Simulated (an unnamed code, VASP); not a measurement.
## Cross-check of HfO2 between VASP and the unnamed code

One calculation is typed for both programs; each brings its own data sets. How far apart do they land? The cell is taken from a series of runs on this material, whose earlier steps may have relaxed, scaled, displaced or heated it; both programs get it as it stands.

Method: plane waves, with VASP 6.6.1 beside it; PBE, in the unnamed code.

## 1. The structure

The cell holds 3 atoms: 1 Hf and 2 O. Cell: a = 3.274 Å, b = 3.158 Å, c = 28.700 Å, α = 90.0°, β = 90.0°, γ = 121.2°. Vacuum lies along c.

## 2. The unnamed code: zone-centre phonons, PBE, pair 1

The unnamed code runs on its PAW soft_1 files.

Second derivatives magnify differences that forces hide, and they need a tight electronic threshold.

input.yaml reads:

```yaml
crystal:
  lattice:
    - [3.274052343, 0.0, 0.0]
    - [-1.6370261715, 2.7003928594, 0.0]
    - [0.0, 0.0, 28.7]
  atoms:
    - { symbol: Hf, position: [0.3332720125, 0.6665440251, 0.3484320557] }
    - { symbol: O, position: [0.666697327, 0.3333946541, 0.3886924549] }
    - { symbol: O, position: [0.666697327, 0.3333946541, 0.3081716565] }
  periodic: [true, true, false]
kpoints:
  mp_grid: { grid: [12, 12, 1] }
hamiltonian:
  xc: pbe
  pseudopotentials: { kind: paw, paw: { folder: soft_1 } }
scf:
  occupations: { method: fixed }
output:
  eigenvalues: true
phonons:
  method: dfpt
```

Command:

```sh
dft run input.yaml --threads 4 --pin off --max-ram 16384MiB --backend cpu --events-out ev --progress --plain --runs-dir out
```

Numbers of over 12 decimals in the logs are rounded to 6 here.

What it wrote:

```text
Warning: crystal.symmetry: narrowed to the stabiliser of the run's FFT grids — unitary ops 4 → 2. A phonons.method: dfpt run fills in the rows of the dynamical matrix that it does not solve by its symmetry operations, which is exact only for operations that map its FFT grids onto themselves: filled in by any other, the frequencies could depend on the order in which like atoms are typed, or, by more than the grids' own error, on where the crystal sits among the grids' points. Excluded: 2 operations. The run can therefore solve more perturbations, solve them on more k-points, or both, and cost more. [rest of the remark cut]
Engine: dft, aarch64-unknown-linux-gnu
Pseudopotentials: kind: paw
Pseudopotential: Hf, paw, valence charge 26, recommended cutoff 420 eV (normal), soft_1/Hf.paw
Pseudopotential: O, paw, valence charge 6, recommended cutoff 420 eV (normal), soft_1/O.paw
Functional definition: PBE
  parameter kappa = 0.804
  parameter beta = 0.066725
  exchange = pbe_x(kappa = kappa, mu = beta*pi^2/3)
  correlation = pbe_c(beta = beta)
Crystal: 3 atoms, lattice volume = 253.743 Å³
Basis set: ecut = 420 eV, 4987 PW (Γ), exchange–correlation on 48×48×384 points (8 copies of the dense FFT grid, shifted against one another)
Bands: 23, of which v1, the nominal top of the filled ones, is band 19 counted from 1 (18 counted from 0)
Symmetry: 4 space group operations
k-points: 43 of 144 (irreducible under 2 space group operations, time reversal used)
Non-local potential: Hf, projectors of the file, l = 0: 3, l = 1: 2, l = 2: 2, l = 3: 3
Non-local potential: O, projectors of the file, l = 0: 2, l = 1: 2, l = 2: 1
PAW form: soft (Blöchl's): semilocal exchange-correlation on the pseudo side does not see the compensation charge
PAW one-centre angular grid: Hf, 590 points (default); XC on 64 Gauss nodes
PAW one-centre angular grid: O, 110 points (default); XC on 64 Gauss nodes
Initial density: superposition of atomic densities (neutral atoms: chi_scale 0, normalization atom)
Initial wavefunctions: pseudopotential atomic-orbital guess
Functional: x = pbe(κ = 0.804, μ = 0.219515), c = pbe(β = 0.066725)
SCF iter   1: F=—  HF=-16864.363907 eV  |F-HF|=—  |Δ(HF+E_count)|=         —  Δρ=7.45e-2  dr2=1.67e1  ethr=3.10e-3  ⟨swp⟩=6.9  Hψ=5181  notcnv=0  defer=75
preconditioner: auto → Resta (q_TF=auto, 1.988 Å⁻¹)  ε∞=1.6  [insulator: Δε(μ)=5.403 eV  Ē_g=17.527 eV  n_scr=18 (ndim 8)  ℏωp=14.0 eV  f_vac=0.807  ε∞_Penn≈1.6  vacuum switching on, ρ_ref=2.2e-2 e/Å³]
SCF iter   2: F=—  HF=-16861.590963 eV  |F-HF|=—  |Δ(HF+E_count)|=    2.77e0  Δρ=6.06e-2  dr2=7.17e0  ethr=3.10e-3  ⟨swp⟩=5.3  Hψ=3718  notcnv=0  defer=69
SCF iter   3: F=—  HF=-16860.179762 eV  |F-HF|=—  |Δ(HF+E_count)|=    1.41e0  Δρ=1.23e-2  dr2=3.69e-1  ethr=3.10e-3  ⟨swp⟩=4.2  Hψ=2791  notcnv=0  defer=75
SCF iter   4: F=—  HF=-16860.152202 eV  |F-HF|=—  |Δ(HF+E_count)|=   2.76e-2  Δρ=6.06e-3  dr2=1.36e-1  ethr=9.72e-4  ⟨swp⟩=4.1  Hψ=2884  notcnv=0  defer=83
SCF iter   5: F=—  HF=-16860.115581 eV  |F-HF|=—  |Δ(HF+E_count)|=   3.66e-2  Δρ=2.72e-3  dr2=3.25e-2  ethr=3.57e-4  ⟨swp⟩=3.1  Hψ=2117  notcnv=0  defer=86
SCF iter   6: F=—  HF=-16860.108089 eV  |F-HF|=—  |Δ(HF+E_count)|=   7.49e-3  Δρ=5.49e-4  dr2=1.20e-3  ethr=8.56e-5  ⟨swp⟩=3.2  Hψ=1923  notcnv=0  defer=86
SCF iter   7: F=—  HF=-16860.107904 eV  |F-HF|=—  |Δ(HF+E_count)|=   1.84e-4  Δρ=1.48e-4  dr2=3.47e-5  ethr=3.16e-6  ⟨swp⟩=3.2  Hψ=2342  notcnv=0  defer=86
SCF iter   8: F=—  HF=-16860.107925 eV  |F-HF|=—  |Δ(HF+E_count)|=   2.07e-5  Δρ=9.22e-5  dr2=4.14e-5  ethr=9.12e-8  ⟨swp⟩=3.8  Hψ=2427  notcnv=0  defer=86
SCF iter   9: F=—  HF=-16860.107916 eV  |F-HF|=—  |Δ(HF+E_count)|=   9.01e-6  Δρ=2.00e-5  dr2=1.08e-6  ethr=9.12e-8  ⟨swp⟩=2.5  Hψ=1353  notcnv=0  defer=86
SCF iter  10: F=—  HF=-16860.107913 eV  |F-HF|=—  |Δ(HF+E_count)|=   2.71e-6  Δρ=3.32e-6  dr2=2.07e-8  ethr=2.84e-9  ⟨swp⟩=3.3  Hψ=2340  notcnv=0  defer=86
SCF iter  11: F=—  HF=-16860.107913 eV  |F-HF|=—  |Δ(HF+E_count)|=   7.41e-9  Δρ=1.65e-6  dr2=3.63e-9  ethr=5.46e-11  ⟨swp⟩=3.8  Hψ=2596  notcnv=0  defer=86
SCF iter  12: F=—  HF=-16860.107913 eV  |F-HF|=—  |Δ(HF+E_count)|=  4.44e-10  Δρ=4.05e-7  dr2=2.72e-10  ethr=9.55e-12  ⟨swp⟩=3.1  Hψ=2017  notcnv=0  defer=86
SCF iter  13: F=-16860.107913 eV  HF=-16860.107913 eV  |F-HF|=2.18e-11  |Δ(HF+E_count)|=  2.91e-11  Δρ=1.90e-7  dr2=5.57e-11  ethr=1.00e-12  ⟨swp⟩=19.0  Hψ=10047  notcnv=0
SCF 1 converged in 13 iterations: F = -16860.107913 eV  dr2 = 5.57e-11
  greatest PAW one-centre occupation: 0.999 electrons in one spin orbital (limit 2), on the Hf atom at site 0 (counted from 0), in its partial waves of l = 0
DFPT response loops at Γ: preconditioner auto → none (the input reference at scf.mixing.eps_inf says where Resta's filter doesn't serve); β = 0.50; Broyden in place of MSR1
SCF converged after 13 iterations
Free energy (F): -16860.107913 eV
Harris-Foulkes:  -16860.107913 eV  (|F-HF|=2.18e-11)
Internal energy: -16860.107913 eV  (E = F + TS)
E sigma→0 (E₀):  -16860.107913 eV
Fermi energy:    -7.900876 eV
--- Per-component energies (eV) ---
  E_band       = -859.666831
  E_kinetic    = 737.734591
  E_local      = -99702.365772  (includes V_loc(G=0)·N_el)
  E_nonlocal   = 166.575127
  E_hartree    = 49259.707766
  E_xc         = -408.006805
  E_vxc        = -435.179613  (∫ρ·V_xc dr)
  E_paw        = -8022.775562  (= ΣΔE_a)
  E_vpaw       = -145.849163  (= ΣTr[D̂ρ^β])
  E_aug_tail   = 0.001652  (compensation charges beyond the density's cutoff)
  E_ewald      = 41109.021089
  E_smearing   = -0.000000  (= −TS)
  E_closure    = -0.000000  (closes the sum)
  Σ components = -16860.107913   (vs F -16860.107913, Δ=0.00e0)
--- Band table (eV; the first three rows and the last of 43) ---
  k-point 0: bands = [... 15 lower, -10.9541, -9.7769, -9.7439, -8.0792, -4.6602, -3.0766, -2.3977, -1.8476]
  k-point 1: bands = [... 15 lower, -11.1583, -9.8737, -9.8284, -8.0312, -4.4535, -3.2164, -2.3617, -1.8650]
  k-point 2: bands = [... 15 lower, -10.9321, -10.1220, -10.0421, -7.9517, -4.6701, -2.6698, -2.2371, -2.2367]
  k-point 42: bands = [... 15 lower, -10.9741, -10.1683, -9.6465, -8.0268, -6.0076, -2.8795, -1.4521, -0.5795]
--- Phonons (Γ-DFPT): 9 representative perturbations + reference, on 43 of 144 k-points (Σ response iterations 41) ---
  ASR residual: 1.684e-4 → 0.000e0 eV/Å²; symmetrization residual: 3.756e-6 eV/Å²
  The last average, over the group as it would stand without the narrowing to the FFT grids, took up to 1.252e-5 eV/Å² of the zone centre's force constants
  ASR residual per site (eV/Å²): 1.68e-4 1.03e-4 1.03e-4
  Γ frequencies (cm⁻¹): -251.37 -240.82 0.00 0.00 0.00 317.58 333.73 508.27 678.46
  non-analytic LO–TO correction: not included (Born effective charges unavailable; polar crystals: no LO–TO splitting at Γ)
```

Elapsed: 69 s, on 4 threads of Arm Neoverse V2, shared host; peak memory 1.2 GiB.

Reading the cycles: dr2 is the Hartree energy of the density residual (eV), the measure of convergence; HF is the Harris–Foulkes estimate of the energy, which meets the free energy F at convergence.

(Part 1 of 3 ends here.)

[Lines on the potential files, build, host, timing and source positions are cut from VASP's logs without a mark.]

[Logs are printed without paths, hosts, clocks, repeated set-up lines and the standing remarks that a program may print on its own settings, such as how far it seeks lower states.]

[Hosts, paths, dates, database ids (printed as entryN), source tags and the programs' standing remarks are cut or masked in the printed files.]

[VASP runs that did not converge can be left out without a line of their own.]
